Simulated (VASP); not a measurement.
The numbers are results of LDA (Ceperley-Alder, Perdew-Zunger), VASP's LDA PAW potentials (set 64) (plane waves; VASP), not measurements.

A VASP calculation is set up with these files.

### INCAR
```
# general
SYSTEM           = Mo
PREC             = Accurate
ENCUT            = 400
LREAL            = .FALSE.   # projection in real space or not
LASPH            = .TRUE.   # aspherical one-centre terms

# electronic loop
EDIFF            = 1E-7
NELM             = 100   # most electronic steps
ALGO             = Normal   # blocked Davidson
LMAXMIX          = 4   # l cut-off of mixed one-centre charges

# smearing
ISMEAR           = 1   # Methfessel-Paxton
SIGMA            = 0.1   # width (eV)

# ions
IBRION           = 6   # finite differences
NSW              = 1
ISIF             = 2   # forces and stress, cell fixed
POTIM            = 0.015
NFREE            = 2

# output
LWAVE            = .FALSE.
LCHARG           = .FALSE.

# other
LPHON_DISPERSION = .TRUE.
```

File POSCAR:
```
Mo
1
   -6.1869633500     6.1869633500     6.1869633500
    6.1869633500    -6.1869633500     6.1869633500
    6.1869633500     6.1869633500    -6.1869633500
Mo
64
Direct
  0.0000000000   0.0000000000   0.0000000000
  0.0000000000   0.0000000000   0.2500000000
  0.0000000000   0.0000000000   0.5000000000
  0.0000000000   0.0000000000   0.7500000000
  0.0000000000   0.2500000000   0.0000000000
  0.0000000000   0.2500000000   0.2500000000
  0.0000000000   0.2500000000   0.5000000000
  0.0000000000   0.2500000000   0.7500000000
  0.0000000000   0.5000000000   0.0000000000
  0.0000000000   0.5000000000   0.2500000000
  0.0000000000   0.5000000000   0.5000000000
  0.0000000000   0.5000000000   0.7500000000
  0.0000000000   0.7500000000   0.0000000000
  0.0000000000   0.7500000000   0.2500000000
  0.0000000000   0.7500000000   0.5000000000
  0.0000000000   0.7500000000   0.7500000000
  0.2500000000   0.0000000000   0.0000000000
  0.2500000000   0.0000000000   0.2500000000
  0.2500000000   0.0000000000   0.5000000000
  0.2500000000   0.0000000000   0.7500000000
  0.2500000000   0.2500000000   0.0000000000
  0.2500000000   0.2500000000   0.2500000000
  0.2500000000   0.2500000000   0.5000000000
  0.2500000000   0.2500000000   0.7500000000
  0.2500000000   0.5000000000   0.0000000000
  0.2500000000   0.5000000000   0.2500000000
  0.2500000000   0.5000000000   0.5000000000
  0.2500000000   0.5000000000   0.7500000000
  0.2500000000   0.7500000000   0.0000000000
  0.2500000000   0.7500000000   0.2500000000
  0.2500000000   0.7500000000   0.5000000000
  0.2500000000   0.7500000000   0.7500000000
  0.5000000000   0.0000000000   0.0000000000
  0.5000000000   0.0000000000   0.2500000000
  0.5000000000   0.0000000000   0.5000000000
  0.5000000000   0.0000000000   0.7500000000
  0.5000000000   0.2500000000   0.0000000000
  0.5000000000   0.2500000000   0.2500000000
  0.5000000000   0.2500000000   0.5000000000
  0.5000000000   0.2500000000   0.7500000000
  0.5000000000   0.5000000000   0.0000000000
  0.5000000000   0.5000000000   0.2500000000
  0.5000000000   0.5000000000   0.5000000000
  0.5000000000   0.5000000000   0.7500000000
  0.5000000000   0.7500000000   0.0000000000
  0.5000000000   0.7500000000   0.2500000000
  0.5000000000   0.7500000000   0.5000000000
  0.5000000000   0.7500000000   0.7500000000
  0.7500000000   0.0000000000   0.0000000000
  0.7500000000   0.0000000000   0.2500000000
  0.7500000000   0.0000000000   0.5000000000
  0.7500000000   0.0000000000   0.7500000000
  0.7500000000   0.2500000000   0.0000000000
  0.7500000000   0.2500000000   0.2500000000
  0.7500000000   0.2500000000   0.5000000000
  0.7500000000   0.2500000000   0.7500000000
  0.7500000000   0.5000000000   0.0000000000
  0.7500000000   0.5000000000   0.2500000000
  0.7500000000   0.5000000000   0.5000000000
  0.7500000000   0.5000000000   0.7500000000
  0.7500000000   0.7500000000   0.0000000000
  0.7500000000   0.7500000000   0.2500000000
  0.7500000000   0.7500000000   0.5000000000
  0.7500000000   0.7500000000   0.7500000000
```

**KPOINTS**
```
Automatic mesh
0
Gamma
3 3 3
0 0 0
```

**QPOINTS**
```
k-points along high-symmetry lines
13
Line-mode
Cartesian
  0.000000   0.000000   0.000000 ! GAMMA
  0.000000   0.323260   0.000000 ! H

  0.000000   0.323260   0.000000 ! H
  0.161630   0.161630   0.000000 ! N

  0.161630   0.161630   0.000000 ! N
  0.000000   0.000000   0.000000 ! GAMMA

  0.000000   0.000000   0.000000 ! GAMMA
  0.161630   0.161630   0.161630 ! P

  0.161630   0.161630   0.161630 ! P
  0.000000   0.323260   0.000000 ! H

  0.161630   0.161630   0.161630 ! P
  0.161630   0.161630   0.000000 ! N
```

POTCAR, in this order: Mo_sv (LDA.64 set). Program: vasp_std.

What VASP printed:

**OUTCAR**
```
 ion  position               nearest neighbor table
   1  0.000  0.000  0.000-   2 2.68   4 2.68   5 2.68  13 2.68  17 2.68  22 2.68  49 2.68  64 2.68
                            21 3.09  16 3.09   6 3.09  52 3.09  61 3.09  18 3.09
   2  0.000  0.000  0.250-   1 2.68   3 2.68   6 2.68  14 2.68  18 2.68  23 2.68  50 2.68  61 2.68
                            22 3.09   7 3.09  49 3.09  13 3.09  19 3.09  62 3.09
   3  0.000  0.000  0.500-   2 2.68   4 2.68   7 2.68  15 2.68  19 2.68  24 2.68  51 2.68  62 2.68
                            23 3.09   8 3.09  50 3.09  14 3.09  20 3.09  63 3.09
   4  0.000  0.000  0.750-   1 2.68   3 2.68   8 2.68  16 2.68  20 2.68  21 2.68  52 2.68  63 2.68
                             5 3.09  24 3.09  51 3.09  17 3.09  15 3.09  64 3.09
   5  0.000  0.250  0.000-   1 2.68   6 2.68   8 2.68   9 2.68  21 2.68  26 2.68  52 2.68  53 2.68
                            25 3.09  10 3.09  49 3.09   4 3.09  22 3.09  56 3.09
   6  0.000  0.250  0.250-   2 2.68   5 2.68   7 2.68  10 2.68  22 2.68  27 2.68  49 2.68  54 2.68
                            26 3.09  11 3.09   1 3.09  50 3.09  53 3.09  23 3.09
   7  0.000  0.250  0.500-   3 2.68   6 2.68   8 2.68  11 2.68  23 2.68  28 2.68  50 2.68  55 2.68
                            27 3.09  12 3.09   2 3.09  51 3.09  54 3.09  24 3.09
   8  0.000  0.250  0.750-   4 2.68   5 2.68   7 2.68  12 2.68  24 2.68  25 2.68  51 2.68  56 2.68
                             3 3.09  28 3.09  21 3.09  52 3.09  55 3.09   9 3.09
   9  0.000  0.500  0.000-   5 2.68  10 2.68  12 2.68  13 2.68  25 2.68  30 2.68  56 2.68  57 2.68
                            29 3.09  14 3.09  53 3.09   8 3.09  26 3.09  60 3.09
  10  0.000  0.500  0.250-   6 2.68   9 2.68  11 2.68  14 2.68  26 2.68  31 2.68  53 2.68  58 2.68
                            30 3.09  15 3.09   5 3.09  54 3.09  57 3.09  27 3.09
  11  0.000  0.500  0.500-   7 2.68  10 2.68  12 2.68  15 2.68  27 2.68  32 2.68  54 2.68  59 2.68
                            31 3.09  16 3.09   6 3.09  55 3.09  58 3.09  28 3.09
  12  0.000  0.500  0.750-   8 2.68   9 2.68  11 2.68  16 2.68  28 2.68  29 2.68  55 2.68  60 2.68
                             7 3.09  32 3.09  25 3.09  56 3.09  59 3.09  13 3.09
  13  0.000  0.750  0.000-   1 2.68   9 2.68  14 2.68  16 2.68  18 2.68  29 2.68  60 2.68  61 2.68
                            12 3.09  30 3.09  57 3.09  17 3.09   2 3.09  64 3.09
  14  0.000  0.750  0.250-   2 2.68  10 2.68  13 2.68  15 2.68  19 2.68  30 2.68  57 2.68  62 2.68
                             3 3.09  31 3.09  18 3.09  58 3.09  61 3.09   9 3.09
  15  0.000  0.750  0.500-   3 2.68  11 2.68  14 2.68  16 2.68  20 2.68  31 2.68  58 2.68  63 2.68
                             4 3.09  32 3.09  19 3.09  59 3.09  62 3.09  10 3.09
  16  0.000  0.750  0.750-   4 2.68  12 2.68  13 2.68  15 2.68  17 2.68  32 2.68  59 2.68  64 2.68
                            29 3.09   1 3.09  11 3.09  60 3.09  63 3.09  20 3.09
  17  0.250  0.000  0.000-   1 2.68  16 2.68  18 2.68  20 2.68  21 2.68  29 2.68  33 2.68  38 2.68
                             4 3.09  32 3.09  13 3.09  34 3.09  37 3.09  22 3.09
  18  0.250  0.000  0.250-   2 2.68  13 2.68  17 2.68  19 2.68  22 2.68  30 2.68  34 2.68  39 2.68
                            29 3.09  14 3.09   1 3.09  35 3.09  38 3.09  23 3.09
  19  0.250  0.000  0.500-   3 2.68  14 2.68  18 2.68  20 2.68  23 2.68  31 2.68  35 2.68  40 2.68
                            30 3.09  15 3.09   2 3.09  36 3.09  39 3.09  24 3.09
  20  0.250  0.000  0.750-   4 2.68  15 2.68  17 2.68  19 2.68  24 2.68  32 2.68  36 2.68  37 2.68
                            31 3.09  16 3.09  33 3.09  21 3.09   3 3.09  40 3.09
  21  0.250  0.250  0.000-   4 2.68   5 2.68  17 2.68  22 2.68  24 2.68  25 2.68  37 2.68  42 2.68
                            20 3.09  26 3.09   8 3.09  38 3.09  41 3.09   1 3.09
  22  0.250  0.250  0.250-   1 2.68   6 2.68  18 2.68  21 2.68  23 2.68  26 2.68  38 2.68  43 2.68
                             5 3.09  27 3.09   2 3.09  39 3.09  42 3.09  17 3.09
  23  0.250  0.250  0.500-   2 2.68   7 2.68  19 2.68  22 2.68  24 2.68  27 2.68  39 2.68  44 2.68
                             6 3.09  28 3.09   3 3.09  40 3.09  43 3.09  18 3.09
  24  0.250  0.250  0.750-   3 2.68   8 2.68  20 2.68  21 2.68  23 2.68  28 2.68  40 2.68  41 2.68
                            25 3.09   7 3.09  37 3.09   4 3.09  19 3.09  44 3.09
  25  0.250  0.500  0.000-   8 2.68   9 2.68  21 2.68  26 2.68  28 2.68  29 2.68  41 2.68  46 2.68
                            24 3.09  30 3.09  12 3.09  42 3.09  45 3.09   5 3.09
  26  0.250  0.500  0.250-   5 2.68  10 2.68  22 2.68  25 2.68  27 2.68  30 2.68  42 2.68  47 2.68
                             9 3.09  31 3.09   6 3.09  43 3.09  46 3.09  21 3.09
  27  0.250  0.500  0.500-   6 2.68  11 2.68  23 2.68  26 2.68  28 2.68  31 2.68  43 2.68  48 2.68
                            10 3.09  32 3.09   7 3.09  44 3.09  47 3.09  22 3.09
  28  0.250  0.500  0.750-   7 2.68  12 2.68  24 2.68  25 2.68  27 2.68  32 2.68  44 2.68  45 2.68
                            29 3.09  11 3.09  41 3.09   8 3.09  23 3.09  48 3.09
  29  0.250  0.750  0.000-  12 2.68  13 2.68  17 2.68  25 2.68  30 2.68  32 2.68  34 2.68  45 2.68
                             9 3.09  18 3.09  33 3.09  16 3.09  28 3.09  46 3.09
  30  0.250  0.750  0.250-   9 2.68  14 2.68  18 2.68  26 2.68  29 2.68  31 2.68  35 2.68  46 2.68
                            13 3.09  19 3.09  34 3.09  25 3.09  10 3.09  47 3.09
  31  0.250  0.750  0.500-  10 2.68  15 2.68  19 2.68  27 2.68  30 2.68  32 2.68  36 2.68  47 2.68
                            14 3.09  20 3.09  35 3.09  26 3.09  11 3.09  48 3.09
  32  0.250  0.750  0.750-  11 2.68  16 2.68  20 2.68  28 2.68  29 2.68  31 2.68  33 2.68  48 2.68
                            17 3.09  15 3.09  27 3.09  36 3.09  45 3.09  12 3.09
  33  0.500  0.000  0.000-  17 2.68  32 2.68  34 2.68  36 2.68  37 2.68  45 2.68  49 2.68  54 2.68
                            20 3.09  48 3.09  29 3.09  50 3.09  53 3.09  38 3.09
  34  0.500  0.000  0.250-  18 2.68  29 2.68  33 2.68  35 2.68  38 2.68  46 2.68  50 2.68  55 2.68
                            45 3.09  30 3.09  17 3.09  51 3.09  54 3.09  39 3.09
  35  0.500  0.000  0.500-  19 2.68  30 2.68  34 2.68  36 2.68  39 2.68  47 2.68  51 2.68  56 2.68
                            46 3.09  31 3.09  18 3.09  52 3.09  55 3.09  40 3.09
  36  0.500  0.000  0.750-  20 2.68  31 2.68  33 2.68  35 2.68  40 2.68  48 2.68  52 2.68  53 2.68
                            47 3.09  32 3.09  49 3.09  37 3.09  19 3.09  56 3.09
  37  0.500  0.250  0.000-  20 2.68  21 2.68  33 2.68  38 2.68  40 2.68  41 2.68  53 2.68  58 2.68
                            36 3.09  42 3.09  24 3.09  54 3.09  57 3.09  17 3.09
...
```

OSZICAR:
```
       N       E                     dE             d eps       ncg     rms          rms(c)
DAV:   1     0.113922906116E+05    0.11392E+05   -0.46925E+05  4304   0.148E+03
DAV:   2    -0.231106670726E+03   -0.11623E+05   -0.11330E+05  4404   0.548E+02
DAV:   3    -0.798915596320E+03   -0.56781E+03   -0.54111E+03  5664   0.111E+02
DAV:   4    -0.820437644401E+03   -0.21522E+02   -0.21046E+02  5064   0.154E+01
DAV:   5    -0.821014085123E+03   -0.57644E+00   -0.57226E+00  5208   0.233E+00    0.141E+02
DAV:   6    -0.783485139700E+03    0.37529E+02   -0.78709E+01  4624   0.162E+01    0.401E+01
DAV:   7    -0.777393470103E+03    0.60917E+01   -0.18615E+01  4968   0.688E+00    0.710E+00
DAV:   8    -0.776894687058E+03    0.49878E+00   -0.64724E-01  5255   0.137E+00    0.164E+00
DAV:   9    -0.776893588165E+03    0.10989E-02   -0.16339E-02  5600   0.218E-01    0.729E-01
DAV:  10    -0.776894340586E+03   -0.75242E-03   -0.19544E-03  5008   0.826E-02    0.127E-01
DAV:  11    -0.776894342527E+03   -0.19401E-05   -0.34455E-05  5383   0.753E-03    0.102E-02
DAV:  12    -0.776894342316E+03    0.21019E-06   -0.74236E-07  4016   0.113E-03    0.561E-03
DAV:  13    -0.776894342339E+03   -0.22570E-07   -0.70402E-08  3095   0.536E-04
   1 F= -.77689434E+03 E0= -.77689476E+03  d E =0.125751E-02
 Found     1 degrees of freedom:
       N       E                     dE             d eps       ncg     rms          rms(c)
DAV:   1    -0.776886262911E+03    0.80794E-02   -0.17687E+00  6662   0.323E+00    0.235E-01
DAV:   2    -0.776892554025E+03   -0.62911E-02   -0.66521E-02  7112   0.449E-01    0.138E-01
DAV:   3    -0.776892565913E+03   -0.11888E-04   -0.11747E-03  8288   0.750E-02    0.746E-02
DAV:   4    -0.776892544980E+03    0.20933E-04   -0.30314E-04  8264   0.493E-02    0.626E-02
DAV:   5    -0.776892520963E+03    0.24017E-04   -0.11035E-04  8216   0.323E-02    0.156E-02
DAV:   6    -0.776892519170E+03    0.17936E-05   -0.22506E-05  8288   0.127E-02    0.730E-03
DAV:   7    -0.776892518797E+03    0.37265E-06   -0.24576E-06  7936   0.435E-03    0.309E-03
DAV:   8    -0.776892518803E+03   -0.54279E-08   -0.62262E-07  6624   0.216E-03
   2 F= -.77689252E+03 E0= -.77689294E+03  d E =0.127183E-02
       N       E                     dE             d eps       ncg     rms          rms(c)
DAV:   1    -0.776872898655E+03    0.19620E-01   -0.54983E+00  6509   0.500E+00    0.408E-01
DAV:   2    -0.776892753274E+03   -0.19855E-01   -0.21188E-01  7008   0.801E-01    0.273E-01
DAV:   3    -0.776892715803E+03    0.37471E-04   -0.44484E-03  8319   0.158E-01    0.144E-01
DAV:   4    -0.776892599059E+03    0.11674E-03   -0.11707E-03  8240   0.965E-02    0.109E-01
DAV:   5    -0.776892532563E+03    0.66496E-04   -0.40001E-04  8216   0.611E-02    0.344E-02
DAV:   6    -0.776892520135E+03    0.12428E-04   -0.94853E-05  8280   0.269E-02    0.143E-02
DAV:   7    -0.776892519019E+03    0.11163E-05   -0.99922E-06  7840   0.865E-03    0.618E-03
DAV:   8    -0.776892518912E+03    0.10677E-06   -0.28691E-06  8248   0.476E-03    0.351E-03
DAV:   9    -0.776892518754E+03    0.15815E-06   -0.67752E-07  6656   0.239E-03    0.986E-04
DAV:  10    -0.776892518754E+03    0.65484E-09   -0.85870E-08  4344   0.807E-04
   3 F= -.77689252E+03 E0= -.77689294E+03  d E =0.127183E-02
```

OUTCAR:
```
------------------------ aborting loop because EDIFF is reached ----------------------------------------
  FORCE on cell =-STRESS in cart. coord.  units (eV):
  Direction    XX          YY          ZZ          XY          YZ          ZX
  --------------------------------------------------------------------------------------
  Total       34.4140752     34.4064602     34.4064602      0.0000000      0.0000000     -0.0000000
  in kB       58.2041651     58.1912860     58.1912860      0.0000000      0.0000000     -0.0000000
  external PRESSURE =      58.1955790 kB  Pullay stress =       0.0000000 kB
  volume of cell :      947.31
      direct lattice vectors                 reciprocal lattice vectors
    -6.186963350  6.186963350  6.186963350     0.000000000  0.080815090  0.080815090
     6.186963350 -6.186963350  6.186963350     0.080815090  0.000000000  0.080815090
     6.186963350  6.186963350 -6.186963350     0.080815090  0.080815090  0.000000000
 POSITION                                       TOTAL-FORCE (eV/Angst)
 -----------------------------------------------------------------------------------
     -0.01500      0.00000      0.00000         0.243068      0.000000      0.000000
      1.54674      1.54674     -1.54674        -0.016930     -0.011795      0.011795
      3.09348      3.09348     -3.09348         0.002584     -0.002557      0.002557
      4.64022      4.64022     -4.64022        -0.017921     -0.012520      0.012520
      1.54674     -1.54674      1.54674        -0.016930      0.011795     -0.011795
      3.09348      0.00000      0.00000        -0.047160      0.000000      0.000000
      4.64022      1.54674     -1.54674         0.001577      0.000008     -0.000008
      6.18696      3.09348     -3.09348        -0.001321      0.000005     -0.000005
      3.09348     -3.09348      3.09348         0.002584      0.002557     -0.002557
      4.64022     -1.54674      1.54674         0.001577     -0.000008      0.000008
      6.18696      0.00000      0.00000        -0.007856      0.000000      0.000000
      7.73370      1.54674     -1.54674         0.001574      0.000039     -0.000039
      4.64022     -4.64022      4.64022        -0.017921      0.012520     -0.012520
      6.18696     -3.09348      3.09348        -0.001321     -0.000005      0.000005
      7.73370     -1.54674      1.54674         0.001574     -0.000039      0.000039
      9.28045      0.00000      0.00000        -0.049544      0.000000      0.000000
     -1.54674      1.54674      1.54674        -0.017921      0.012520      0.012520
      0.00000      3.09348      0.00000         0.002816     -0.000242      0.000000
      1.54674      4.64022     -1.54674        -0.000011      0.000018      0.001649
      3.09348      6.18696     -3.09348        -0.003084      0.000000      0.001962
      0.00000      0.00000      3.09348         0.002816     -0.000000     -0.000242
      1.54674      1.54674      1.54674        -0.016930     -0.011795     -0.011795
      3.09348      3.09348      0.00000        -0.002976     -0.001934      0.000000
      4.64022      4.64022     -1.54674        -0.000015     -0.001627      0.000065
      1.54674     -1.54674      4.64022        -0.000011      0.001649      0.000018
      3.09348      0.00000      3.09348        -0.002976      0.000000     -0.001934
      4.64022      1.54674      1.54674         0.001577      0.000008      0.000008
      6.18696      3.09348      0.00000         0.000338     -0.000038      0.000000
      3.09348     -3.09348      6.18696        -0.003084      0.001962      0.000000
      4.64022     -1.54674      4.64022        -0.000015      0.000065     -0.001627
      6.18696     -0.00000      3.09348         0.000338      0.000000     -0.000038
      7.73370      1.54674      1.54674         0.001574      0.000039      0.000039
     -3.09348      3.09348      3.09348         0.002584      0.002557      0.002557
     -1.54674      4.64022      1.54674        -0.000015      0.000065      0.001627
      0.00000      6.18696      0.00000        -0.001796      0.000000      0.000000
      1.54674      7.73370     -1.54674        -0.000011     -0.000018      0.001649
     -1.54674      1.54674      4.64022        -0.000015      0.001627      0.000065
      0.00000      3.09348      3.09348        -0.001321     -0.000005     -0.000005
      1.54674      4.64022      1.54674        -0.000011      0.000018     -0.001649
      3.09348      6.18696      0.00000        -0.000672     -0.000000      0.000000
      0.00000      0.00000      6.18696        -0.001796      0.000000      0.000000
      1.54674      1.54674      4.64022        -0.000011     -0.001649      0.000018
      3.09348      3.09348      3.09348         0.002584     -0.002557     -0.002557
      4.64022      4.64022      1.54674        -0.000015     -0.001627     -0.000065
      1.54674     -1.54674      7.73370        -0.000011      0.001649     -0.000018
      3.09348     -0.00000      6.18696        -0.000672      0.000000      0.000000
      4.64022      1.54674      4.64022        -0.000015     -0.000065     -0.001627
      6.18696      3.09348      3.09348        -0.001321      0.000005      0.000005
     -4.64022      4.64022      4.64022        -0.016930      0.011795      0.011795
     -3.09348      6.18696      3.09348        -0.002976      0.000000      0.001934
     -1.54674      7.73370      1.54674        -0.000015     -0.000065      0.001627
      0.00000      9.28045      0.00000         0.002816      0.000242      0.000000
     -3.09348      3.09348      6.18696        -0.002976      0.001934      0.000000
     -1.54674      4.64022      4.64022         0.001577     -0.000008     -0.000008
     -0.00000      6.18696      3.09348         0.000338      0.000000      0.000038
      1.54674      7.73370      1.54674        -0.000011     -0.000018     -0.001649
     -1.54674      1.54674      7.73370        -0.000015      0.001627     -0.000065
     -0.00000      3.09348      6.18696         0.000338      0.000038      0.000000
      1.54674      4.64022      4.64022         0.001574     -0.000039     -0.000039
      3.09348      6.18696      3.09348        -0.003084      0.000000     -0.001962
      0.00000      0.00000      9.28045         0.002816     -0.000000      0.000242
      1.54674      1.54674      7.73370        -0.000011     -0.001649     -0.000018
      3.09348      3.09348      6.18696        -0.003084     -0.001962      0.000000
      4.64022      4.64022      4.64022        -0.017921     -0.012520     -0.012520
 -----------------------------------------------------------------------------------
    total drift:                                0.000480      0.000000      0.000000
  FREE ENERGIE OF THE ION-ELECTRON SYSTEM (eV)
  ---------------------------------------------------
  free  energy   TOTEN  =      -776.8925187535 eV

  energy  without entropy=     -776.8937905866  energy(sigma->0) =     -776.89294270
```
(Selected blocks of OUTCAR.)

The cell is a supercell, built from Mo (bcc).
